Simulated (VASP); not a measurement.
TePtCSeO, 5 atoms in the cell. The cell holds a slab with vacuum, 5 atoms: a = 3.847 Å, b = 3.847 Å, c = 21.282 Å, α = 90.00°, β = 90.00°, γ = 120.00°. The cell was built by a generator and needn't be a form met in nature. The cell isn't the ideal one: CO held 2.90 Å above the top plane over (0/6, 2/6) of the surface cell.

| Property | Result |
| --- | --- |
| Program | VASP 6.6.1 |
| Task | single point |
| Functional | PBE |
| Dispersion | D3(BJ) |
| Potentials or basis | VASP PAW PBE potentials, release 64 (Pt, Se, Te, O, C) |
| Cutoff | 520 eV |
| k mesh | 9 × 9 × 1 |
| Occupations | gaussian, width 0.05 eV |
| Spin | no spin polarisation |
| Dipole correction | yes |
| Further INCAR settings | ALGO = Fast; EDIFF = 1e-06; NBANDS = 24 |

Potentials or basis: VASP PAW PBE potentials, release 64 (Pt, Se, Te, O, C).

Run with:

```console
$ cat potpaw_PBE.64/Pt/POTCAR potpaw_PBE.64/Se/POTCAR potpaw_PBE.64/Te/POTCAR potpaw_PBE.64/O/POTCAR potpaw_PBE.64/C/POTCAR > POTCAR
$ mpirun -np 1 vasp_std > vasp.out
```

Hardware: 1 thread of Intel(R) Xeon(R) Platinum 8488C (Sapphire Rapids), with other jobs on the host.

**Question.** How long does it take, and how much memory?

**Answer.** Wall time 6 min on 1 thread of Intel(R) Xeon(R) Platinum 8488C (Sapphire Rapids) (shared host), peak memory 0.62 GiB. Counts: scf iterations 20, k points 41.
